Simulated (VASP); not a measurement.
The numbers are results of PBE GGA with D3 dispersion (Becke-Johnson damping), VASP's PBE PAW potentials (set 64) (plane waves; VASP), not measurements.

The input files of a VASP run:

### INCAR
```
SYSTEM = C on Ru
PREC = Normal
ENCUT = 450
EDIFF = 1E-5
NELM = 100
ALGO = Normal
LREAL = Auto
LASPH = .TRUE.
ISMEAR = 1
SIGMA = 0.1
GGA = PE
IVDW = 12
LMAXMIX = 4
LWAVE = .TRUE.
LCHARG = .FALSE.
NELMIN = 4
LDIPOL = .TRUE.
IDIPOL = 3
DIPOL = 0.5 0.5 0.5
SYMPREC = 1E-4
IBRION = 2
ISIF = 2
NSW = 120
EDIFFG = -0.03
```

**KPOINTS**
```
kpoints
0
Gamma
  4 4 1
```

POSCAR:
```
C on Ru
1
    7.3799990000     0.0000000000     0.0000000000
   -3.6900000000     6.3912670000     0.0000000000
    0.0000000000     0.0000000000    24.3200000000
Ru C
28 18
Direct
  0.2380679768   0.0475829298   0.3147155744
  0.2371322979   0.0480674632   0.4833777629
  0.1904280630   0.2381297522   0.3972628783
  0.1903265641   0.2398576140   0.5662531972
  0.3809585801   0.4761677255   0.3147370438
  0.3804876653   0.4762187819   0.4836386564
  0.3333330000   0.6666670000   0.3973881843
  0.3333330000   0.6666670000   0.5663122970
  0.5238322745   0.9047908546   0.3147370438
  0.5237812181   0.9042688835   0.4836386564
  0.4759410704   0.0953239116   0.3973429294
  0.4737501873   0.0956653785   0.5656500960
  0.6666670000   0.3333330000   0.3147687516
  0.6666670000   0.3333330000   0.4834906412
  0.6193828412   0.5240589296   0.3973429294
  0.6219151912   0.5262498127   0.5656500960
  0.8095149530   0.7619320232   0.3147155744
  0.8109351653   0.7628677021   0.4833777629
  0.7618702478   0.9522983108   0.3972628783
  0.7601423860   0.9504689501   0.5662531972
  0.9524170702   0.1904850470   0.3147155744
  0.9519325368   0.1890648347   0.4833777629
  0.9046760884   0.3806171588   0.3973429294
  0.9043346215   0.3780848088   0.5656500960
  0.0952091454   0.6190414199   0.3147370438
  0.0957311165   0.6195123347   0.4836386564
  0.0477016892   0.8095719370   0.3972628783
  0.0495310499   0.8096734359   0.5662531972
  0.4447785045   0.2219901540   0.6923601753
  0.3333768166   0.3329716027   0.6915764837
  0.4442815189   0.5551448889   0.6915463837
  0.3333330000   0.6666670000   0.6908329242
  0.4448551111   0.8891376301   0.6915463837
  0.3338038617   0.9999918014   0.6915852180
  0.7780098460   0.2227883505   0.6923601753
  0.6666670000   0.3333330000   0.6930882098
  0.7772116495   0.5552214955   0.6923601753
  0.6661879397   0.6661961383   0.6915852180
  0.7777839346   0.8890328769   0.6908786858
  0.6670283973   0.0004052139   0.6915764837
  0.1112489423   0.2222160654   0.6908786858
  0.0000081986   0.3338120603   0.6915852180
  0.1108623699   0.5557184811   0.6915463837
  0.9995947861   0.6666231834   0.6915764837
  0.1109671231   0.8887510577   0.6908786858
  0.0000000000   0.0000000000   0.6909507372
```

POTCAR, in this order: Ru C (PBE.64 set). Program: vasp_std.

Output

**OSZICAR**
```
...
DAV:  19    -0.408320085430E+03    0.47619E-02   -0.10436E-01  1760   0.760E-01    0.193E+00
DAV:  20    -0.408337945744E+03   -0.17860E-01   -0.17009E-02  1952   0.369E-01    0.183E+00
DAV:  21    -0.408317880925E+03    0.20065E-01   -0.11851E-02  1936   0.333E-01    0.144E+00
DAV:  22    -0.408262654612E+03    0.55226E-01   -0.78418E-02  1968   0.757E-01    0.553E-01
DAV:  23    -0.408247628047E+03    0.15027E-01   -0.36932E-02  1992   0.434E-01    0.440E-01
DAV:  24    -0.408244018694E+03    0.36094E-02   -0.66454E-03  1936   0.189E-01    0.415E-01
DAV:  25    -0.408238348907E+03    0.56698E-02   -0.23568E-03  2216   0.133E-01    0.367E-01
DAV:  26    -0.408229141965E+03    0.92069E-02   -0.74839E-03  2216   0.241E-01    0.272E-01
DAV:  27    -0.408227062473E+03    0.20795E-02   -0.56002E-03  1848   0.169E-01    0.220E-01
DAV:  28    -0.408225724990E+03    0.13375E-02   -0.22062E-03  2224   0.128E-01    0.146E-01
DAV:  29    -0.408225520909E+03    0.20408E-03   -0.14169E-03  1848   0.899E-02    0.106E-01
DAV:  30    -0.408225517847E+03    0.30615E-05   -0.17685E-03  2192   0.128E-01    0.931E-02
DAV:  31    -0.408225755744E+03   -0.23790E-03   -0.69672E-04  1696   0.548E-02    0.516E-02
DAV:  32    -0.408225887049E+03   -0.13130E-03   -0.97277E-05  1824   0.263E-02    0.305E-02
DAV:  33    -0.408226130150E+03   -0.24310E-03   -0.23719E-05  1168   0.160E-02    0.253E-02
DAV:  34    -0.408226502484E+03   -0.37233E-03   -0.74981E-05  1632   0.206E-02    0.121E-02
DAV:  35    -0.408226759333E+03   -0.25685E-03   -0.62956E-05  1496   0.189E-02    0.201E-02
DAV:  36    -0.408226789836E+03   -0.30503E-04   -0.66175E-06   992   0.987E-03    0.119E-02
DAV:  37    -0.408226833561E+03   -0.43724E-04   -0.97883E-06  1064   0.728E-03    0.794E-03
DAV:  38    -0.408226848719E+03   -0.15158E-04   -0.58376E-06   928   0.531E-03    0.574E-03
DAV:  39    -0.408226862342E+03   -0.13623E-04   -0.31825E-06   904   0.407E-03    0.386E-03
DAV:  40    -0.408226867744E+03   -0.54013E-05   -0.18074E-06   848   0.305E-03
   1 F= -.42408171E+03 E0= -.42408383E+03  d E =-.424082E+03
       N       E                     dE             d eps       ncg     rms          rms(c)
DAV:   1    -0.408227496487E+03   -0.63414E-03   -0.20408E-01  1436   0.986E-01    0.776E-02
DAV:   2    -0.408227847484E+03   -0.35100E-03   -0.40227E-03  1888   0.164E-01    0.980E-02
DAV:   3    -0.408227805924E+03    0.41560E-04   -0.90087E-04  2047   0.978E-02    0.810E-02
DAV:   4    -0.408228052565E+03   -0.24664E-03   -0.18592E-03  2160   0.118E-01    0.145E-01
DAV:   5    -0.408227712310E+03    0.34025E-03   -0.12630E-03  2176   0.100E-01    0.314E-02
DAV:   6    -0.408227747184E+03   -0.34874E-04   -0.30924E-04  1992   0.533E-02    0.537E-02
DAV:   7    -0.408227703056E+03    0.44129E-04   -0.15316E-04  1832   0.400E-02    0.129E-02
DAV:   8    -0.408227703310E+03   -0.25449E-06   -0.24544E-05  1040   0.176E-02
   2 F= -.42408230E+03 E0= -.42408438E+03  d E =-.586752E-03
       N       E                     dE             d eps       ncg     rms          rms(c)
DAV:   1    -0.408227678020E+03    0.25036E-04   -0.61644E-03  1456   0.172E-01    0.144E-02
DAV:   2    -0.408227733869E+03   -0.55849E-04   -0.27496E-04  1976   0.473E-02    0.556E-02
DAV:   3    -0.408227688719E+03    0.45150E-04   -0.23518E-04  1432   0.438E-02    0.192E-02
DAV:   4    -0.408227685030E+03    0.36886E-05   -0.20662E-05  1064   0.148E-02
   3 F= -.42408232E+03 E0= -.42408442E+03  d E =-.612694E-03
       N       E                     dE             d eps       ncg     rms          rms(c)
DAV:   1    -0.408228118653E+03   -0.42993E-03   -0.38833E-02  1439   0.429E-01    0.283E-02
DAV:   2    -0.408228204199E+03   -0.85546E-04   -0.78930E-04  1968   0.751E-02    0.510E-02
DAV:   3    -0.408228209842E+03   -0.56436E-05   -0.33723E-04  1872   0.557E-02    0.553E-02
DAV:   4    -0.408228168429E+03    0.41413E-04   -0.15902E-04  1432   0.352E-02    0.206E-02
DAV:   5    -0.408228164238E+03    0.41917E-05   -0.28690E-05  1144   0.174E-02
   4 F= -.42408275E+03 E0= -.42408484E+03  d E =-.432732E-03
       N       E                     dE             d eps       ncg     rms          rms(c)
DAV:   1    -0.408228365426E+03   -0.19700E-03   -0.32303E-01  1418   0.124E+00    0.867E-02
DAV:   2    -0.408229043481E+03   -0.67805E-03   -0.62934E-03  1984   0.210E-01    0.145E-01
DAV:   3    -0.408229113213E+03   -0.69733E-04   -0.28107E-03  2135   0.160E-01    0.161E-01
DAV:   4    -0.408228776980E+03    0.33623E-03   -0.14881E-03  2008   0.105E-01    0.669E-02
DAV:   5    -0.408228720005E+03    0.56975E-04   -0.28893E-04  1872   0.485E-02    0.355E-02
DAV:   6    -0.408228781288E+03   -0.61284E-04   -0.47230E-04  2048   0.665E-02    0.710E-02
DAV:   7    -0.408228708056E+03    0.73232E-04   -0.23837E-04  1920   0.481E-02    0.124E-02
DAV:   8    -0.408228707284E+03    0.77174E-06   -0.22219E-05  1000   0.147E-02
   5 F= -.42408316E+03 E0= -.42408522E+03  d E =-.837430E-03
       N       E                     dE             d eps       ncg     rms          rms(c)
DAV:   1    -0.408228690117E+03    0.17939E-04   -0.14819E-02  1436   0.265E-01    0.186E-02
DAV:   2    -0.408228731600E+03   -0.41483E-04   -0.33021E-04  2008   0.488E-02    0.407E-02
DAV:   3    -0.408228726751E+03    0.48493E-05   -0.21220E-04  1472   0.425E-02    0.375E-02
DAV:   4    -0.408228707113E+03    0.19638E-04   -0.61716E-05  1264   0.230E-02    0.137E-02
DAV:   5    -0.408228705818E+03    0.12949E-05   -0.13769E-05   912   0.123E-02
   6 F= -.42408319E+03 E0= -.42408525E+03  d E =-.866142E-03
       N       E                     dE             d eps       ncg     rms          rms(c)
DAV:   1    -0.408228884591E+03   -0.17748E-03   -0.57936E-02  1420   0.521E-01    0.371E-02
DAV:   2    -0.408229122911E+03   -0.23832E-03   -0.15878E-03  1976   0.108E-01    0.105E-01
DAV:   3    -0.408229009551E+03    0.11336E-03   -0.10774E-03  2032   0.939E-02    0.645E-02
DAV:   4    -0.408228955431E+03    0.54120E-04   -0.20110E-04  1864   0.415E-02    0.282E-02
DAV:   5    -0.408228944564E+03    0.10867E-04   -0.70623E-05  1536   0.239E-02    0.156E-02
DAV:   6    -0.408228950208E+03   -0.56437E-05   -0.64913E-05  1616   0.280E-02
   7 F= -.42408358E+03 E0= -.42408567E+03  d E =-.392930E-03
       N       E                     dE             d eps       ncg     rms          rms(c)
DAV:   1    -0.408228820311E+03    0.12425E-03   -0.12439E-01  1416   0.763E-01    0.542E-02
DAV:   2    -0.408229101776E+03   -0.28146E-03   -0.25405E-03  1912   0.131E-01    0.932E-02
DAV:   3    -0.408229147930E+03   -0.46154E-04   -0.13311E-03  2127   0.108E-01    0.109E-01
DAV:   4    -0.408228985550E+03    0.16238E-03   -0.63932E-04  2008   0.699E-02    0.425E-02
DAV:   5    -0.408228965576E+03    0.19974E-04   -0.14991E-04  1880   0.354E-02    0.256E-02
DAV:   6    -0.408228984989E+03   -0.19413E-04   -0.20032E-04  2008   0.445E-02    0.422E-02
DAV:   7    -0.408228959127E+03    0.25862E-04   -0.86688E-05  1696   0.304E-02    0.124E-02
DAV:   8    -0.408228957662E+03    0.14650E-05   -0.12336E-05   872   0.121E-02
   8 F= -.42408380E+03 E0= -.42408592E+03  d E =-.615378E-03
       N       E                     dE             d eps       ncg     rms          rms(c)
DAV:   1    -0.408228828094E+03    0.13103E-03   -0.84505E-02  1419   0.624E-01    0.460E-02
DAV:   2    -0.408229251396E+03   -0.42330E-03   -0.24572E-03  2000   0.135E-01    0.144E-01
DAV:   3    -0.408228966677E+03    0.28472E-03   -0.16293E-03  2000   0.116E-01    0.578E-02
DAV:   4    -0.408228938423E+03    0.28254E-04   -0.25070E-04  1936   0.463E-02    0.409E-02
DAV:   5    -0.408228923426E+03    0.14997E-04   -0.13729E-04  1864   0.370E-02    0.262E-02
DAV:   6    -0.408228925057E+03   -0.16311E-05   -0.12575E-04  1920   0.355E-02    0.266E-02
DAV:   7    -0.408228915220E+03    0.98376E-05   -0.35834E-05  1320   0.215E-02
   9 F= -.42408422E+03 E0= -.42408638E+03  d E =-.414671E-03
```

**OUTCAR**
```
------------------------ aborting loop because EDIFF is reached ----------------------------------------
 Edisp (eV)  -15.85530
  FORCE on cell =-STRESS in cart. coord.  units (eV):
  Direction    XX          YY          ZZ          XY          YZ          ZX
  --------------------------------------------------------------------------------------
  Total     -54.85703   -54.85704    -1.65385     0.00000     0.00000     0.00000
  in kB     -76.61892   -76.61893    -2.30994     0.00000     0.00000     0.00000
  external pressure =      -51.85 kB  Pullay stress =        0.00 kB
  volume of cell :     1147.11
      direct lattice vectors                 reciprocal lattice vectors
     7.379999000  0.000000000  0.000000000     0.135501373  0.078231760  0.000000000
    -3.690000000  6.391267000  0.000000000     0.000000000  0.156463499  0.000000000
     0.000000000  0.000000000 24.320000000     0.000000000  0.000000000  0.041118421
 POSITION                                       TOTAL-FORCE (eV/Angst)
 -----------------------------------------------------------------------------------
      1.58147      0.30373      7.65311        -0.002051      0.002956      0.011396
      1.57615      0.30803     11.76076        -0.013764     -0.000800     -0.009403
      0.52571      1.52224      9.66160         0.002263     -0.010300      0.014747
      0.52256      1.53232     13.77228        -0.006550      0.006225      0.023035
      1.05673      3.04382      7.65519        -0.010421     -0.001000      0.001594
      1.05024      3.04214     11.76396        -0.003402      0.006581      0.000271
     -0.00000      4.26085      9.66496        -0.000000      0.000000      0.002547
     -0.00000      4.26085     13.77446        -0.000000      0.000000     -0.001811
      0.52561      5.78451      7.65519         0.006076     -0.008525      0.001594
      0.53031      5.77973     11.76396        -0.003998     -0.006237      0.000271
      3.15925      0.60767      9.66437         0.008199      0.006215      0.005260
      3.15132      0.61155     13.76008        -0.012061     -0.001331      0.000764
      3.69000      2.13042      7.65546        -0.000000      0.000000      0.013220
      3.69000      2.13042     11.76086        -0.000000      0.000000     -0.003113
      2.63663      3.35144      9.66437         0.001283     -0.010207      0.005260
      2.64395      3.35637     13.76008         0.004878      0.011111      0.000764
      3.16230      4.86981      7.65311         0.003586      0.000299      0.011396
      3.16869      4.87227     11.76076         0.006189      0.012320     -0.009403
      2.10885      6.08543      9.66160         0.007789      0.007110      0.014747
      2.10169      6.07765     13.77228        -0.002117     -0.008785      0.023035
      6.32623      1.21773      7.65311        -0.001534     -0.003255      0.011396
      6.32516      1.21097     11.76076         0.007575     -0.011520     -0.009403
      5.27411      2.43216      9.66437        -0.009481      0.003993      0.005260
      5.27472      2.42335     13.76008         0.007183     -0.009780      0.000764
     -1.58234      3.95421      7.65519         0.004345      0.009525      0.001594
     -1.58055      3.96066     11.76396         0.007401     -0.000344      0.000271
     -2.63456      5.17487      9.66160        -0.010052      0.003190      0.014747
     -2.62425      5.17256     13.77228         0.008666      0.002560      0.023035
      2.46266      1.41983     16.84265        -0.009518     -0.022487      0.002002
      1.23159      2.12919     16.81782        -0.004627     -0.004220     -0.012619
      1.23088      3.54938     16.81521         0.009035     -0.011260     -0.018829
     -0.00000      4.26085     16.79132        -0.000000      0.000000     -0.003079
      0.00071      5.68256     16.81521         0.005234      0.013455     -0.018829
      2.46240      0.00101     16.81687         0.006719     -0.014630     -0.008106
      4.91906      1.42281     16.84265         0.024233      0.003000      0.002002
      3.69000      2.13042     16.86456        -0.000000      0.000000      0.017598
      3.68828      3.54863     16.84265        -0.014715      0.019486      0.002002
      2.45967      4.25826     16.81687        -0.016030      0.001496     -0.008106
      2.45918      5.68223     16.79380        -0.005768     -0.008991     -0.009379
      4.92027      0.00200     16.81782         0.005968     -0.001897     -0.012619
      0.00137      1.42044     16.79380        -0.004902      0.009491     -0.009379
      6.14793      2.13200     16.81687         0.009310      0.013134     -0.008106
     -1.23160      3.55060     16.81521        -0.014269     -0.002194     -0.018829
      4.91813      4.26008     16.81782        -0.001341      0.006117     -0.012619
     -2.46054      5.67986     16.79380         0.010670     -0.000500     -0.009379
     -0.00000      0.00000     16.79531        -0.000000      0.000000     -0.027561
 -----------------------------------------------------------------------------------
    total drift:                                0.002093     -0.001209      0.024109
  FREE ENERGIE OF THE ION-ELECTRON SYSTEM (eV)
  ---------------------------------------------------
  free  energy   TOTEN  =      -424.0842178388 eV

  energy  without entropy=     -424.0906944285  energy(sigma->0) =     -424.08637670

 reached required accuracy - stopping structural energy minimisation
```
(Selected blocks of OUTCAR.)

### CONTCAR
```
C on Ru
   1.00000000000000
     7.3799989999999998    0.0000000000000000    0.0000000000000000
    -3.6899999999999999    6.3912670000000000    0.0000000000000000
     0.0000000000000000    0.0000000000000000   24.3200000000000003
  Ru              C
    28    18
Direct
     0.2380529200209915    0.0475220418723969    0.3146836969025001
     0.2376678132852551    0.0481952427836950    0.4835837889888855
     0.1903221091122309    0.2381742798046038    0.3972699269428193
     0.1906832848105783    0.2397525618866219    0.5662945463214424
     0.3813108850110581    0.4762462128073321    0.3147695306853448
     0.3803006743089493    0.4759842901797134    0.4837153025317942
     0.3333330000000032    0.6666669999999968    0.3974078974938773
     0.3333330000000032    0.6666669999999968    0.5663841932922465
     0.5237537871926679    0.9050646722037260    0.3147695306853448
     0.5240157098202868    0.9043163842292377    0.4837153025317942
     0.4756222312883133    0.0950786265744464    0.3973835850636408
     0.4748513131399162    0.0956850570290737    0.5657926766380319
     0.6666669999999968    0.3333330000000032    0.3147803557473212
     0.6666669999999968    0.3333330000000032    0.4835881435879879
     0.6194563952861332    0.5243777687116867    0.3973835850636408
     0.6208337438891577    0.5251486868600839    0.5657926766380319
     0.8094691218513982    0.7619470799790086    0.3146836969025001
     0.8105274294984399    0.7623321867147450    0.4835837889888855
     0.7618257201953962    0.9521478293076340    0.3972699269428193
     0.7602474381133780    0.9509307229239634    0.5662945463214424
     0.9524779581276029    0.1905308781486018    0.3146836969025001
     0.9518047572163049    0.1894725705015600    0.4835837889888855
     0.9049213734255535    0.3805436047138669    0.3973835850636408
     0.9043149429709263    0.3791662561108424    0.5657926766380319
     0.0949353277962740    0.6186891149889417    0.3147695306853448
     0.0956836157707623    0.6196993256910508    0.4837153025317942
     0.0478521706923658    0.8096778908877691    0.3972699269428193
     0.0490692770760365    0.8093167151894215    0.5662945463214424
     0.4447692612762272    0.2221512942312087    0.6925433480455722
     0.3334529048161576    0.3331401598976995    0.6915220911919124
     0.4444600030894995    0.5553477581615834    0.6914149506721593
     0.3333330000000032    0.6666669999999968    0.6904327030780690
     0.4446522418384163    0.8891132450279222    0.6914149506721593
     0.3337373232420603    0.0001574838530688    0.6914830802167914
     0.7778487057687914    0.2226179670450115    0.6925433480455722
     0.6666669999999968    0.3333330000000032    0.6934440227699311
     0.7773820329549885    0.5552307387237727    0.6925433480455722
     0.6664201606110085    0.6662626767579399    0.6914830802167914
     0.7777527302986119    0.8890615956242850    0.6905344573224222
     0.6668598401023004    0.0003127449184580    0.6915220911919124
     0.1113088653256728    0.2222472697013879    0.6905344573224222
     0.9998425161469313    0.3335798393889914    0.6914830802167914
     0.1108867549720776    0.5555399969105004    0.6914149506721593
     0.9996872550815421    0.6665470951838426    0.6915220911919124
     0.1109384043757151    0.8886911346743273    0.6905344573224222
     0.0000000000000000    0.0000000000000000    0.6905967394605794
```

The cell was held fixed, and only the atoms relaxed.

The cell is a graphene layer on a four-layer Ru slab, on one in-plane lattice. The Ru is stretched to fit the graphene, which causes most of the large in-plane stress, so this is a strained model of the interface and not Ru at its own lattice constant. The graphene is also turned against the Ru lattice, and it started and stayed as a nearly flat sheet about 3 Å above the metal. Real graphene on Ru(0001) is rippled and in parts bound much closer, by chemical bonds. The relaxation finds only a minimum near its start, so it doesn't show that the weakly bound sheet is the most stable state.
